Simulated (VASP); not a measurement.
A convergence study with VASP on FeO (rock salt, AFM-II order): a few settings are varied, all else stays as given below, so the limit is that of these other settings.

```xyz
4
Lattice="4.3300 2.1650 2.1650 2.1650 4.3300 2.1650 2.1650 2.1650 4.3300" Properties=species:S:1:pos:R:3 pbc="T T T"
Fe     0.0000     0.0000     0.0000
Fe     4.3300     4.3300     4.3300
O      2.1650     2.1650     2.1650
O      6.4950     6.4950     6.4950
```
Starting moments (μB, in the order of the record's atoms Fe Fe O O): 4.0 -4.0 0.0 0.0.

Method: PBE GGA, VASP's PBE PAW potentials (set 64) (plane waves; VASP). The last row used: 700 eV cut-off, 9×9×9 Γ-centred mesh, Fermi-Dirac smearing of 0.010 eV, potentials Fe O.

| setting | E (eV/atom) | pressure (GPa) | irreducible k-points |
|---|---|---|---|
| ISMEAR = -1, SIGMA = 0.01, 4×4×4 mesh | -7.4405 | -3.70 | 13 |
| ISMEAR = -1, SIGMA = 0.05, 4×4×4 mesh | -7.4413 | -3.82 | 13 |
| ISMEAR = -1, SIGMA = 0.1, 4×4×4 mesh | -7.4442 | -3.68 | 13 |
| ISMEAR = -1, SIGMA = 0.2, 4×4×4 mesh | -7.4521 | -2.94 | 13 |
| ISMEAR = -1, SIGMA = 0.4, 4×4×4 mesh | -7.4738 | -1.86 | 13 |
| ISMEAR = 0, SIGMA = 0.01, 4×4×4 mesh | -7.4404 | -3.67 | 13 |
| ISMEAR = 0, SIGMA = 0.05, 4×4×4 mesh | -7.4407 | -3.73 | 13 |
| ISMEAR = 0, SIGMA = 0.1, 4×4×4 mesh | -7.4408 | -3.83 | 13 |
| ISMEAR = 0, SIGMA = 0.2, 4×4×4 mesh | -7.4431 | -3.78 | 13 |
| ISMEAR = 0, SIGMA = 0.4, 4×4×4 mesh | [?] | [?] | 13 |
| ISMEAR = 1, SIGMA = 0.01, 4×4×4 mesh | -7.4404 | -3.66 | 13 |
| ISMEAR = 1, SIGMA = 0.05, 4×4×4 mesh | -7.4405 | -3.71 | 13 |
| ISMEAR = 1, SIGMA = 0.1, 4×4×4 mesh | -7.4406 | -3.80 | 13 |
| ISMEAR = 1, SIGMA = 0.2, 4×4×4 mesh | -7.4413 | -3.92 | 13 |
| ISMEAR = 1, SIGMA = 0.4, 4×4×4 mesh | -7.4437 | -3.90 | 13 |
| ISMEAR = 2, SIGMA = 0.01, 4×4×4 mesh | -7.4404 | -3.69 | 13 |
| ISMEAR = 2, SIGMA = 0.05, 4×4×4 mesh | -7.4404 | -3.72 | 13 |
| ISMEAR = 2, SIGMA = 0.1, 4×4×4 mesh | -7.4408 | -3.71 | 13 |
| ISMEAR = 2, SIGMA = 0.2, 4×4×4 mesh | -7.4408 | -3.93 | 13 |
| ISMEAR = 2, SIGMA = 0.4, 4×4×4 mesh | -7.4436 | -3.94 | 13 |
| ISMEAR = -1, SIGMA = 0.01, 9×9×9 mesh | -7.4501 | -4.11 | 85 |

### Question
Fill in the missing entries.

### Answer

- ISMEAR = 0, SIGMA = 0.4, 4×4×4 mesh, E (eV/atom): -7.4474
- ISMEAR = 0, SIGMA = 0.4, 4×4×4 mesh, pressure (GPa): -3.28

VASP warned of too few bands at ISMEAR = -1, SIGMA = 0.4, 4×4×4 mesh.

Left out are rungs that failed or repeat a setting and relaxations that didn't move; long series are thinned to 24 rows.

The compound is FeO in the rock salt, AFM-II order structure. The cell was not relaxed at this level. The spin order is the one that the start imposed; others were not tried in this run.
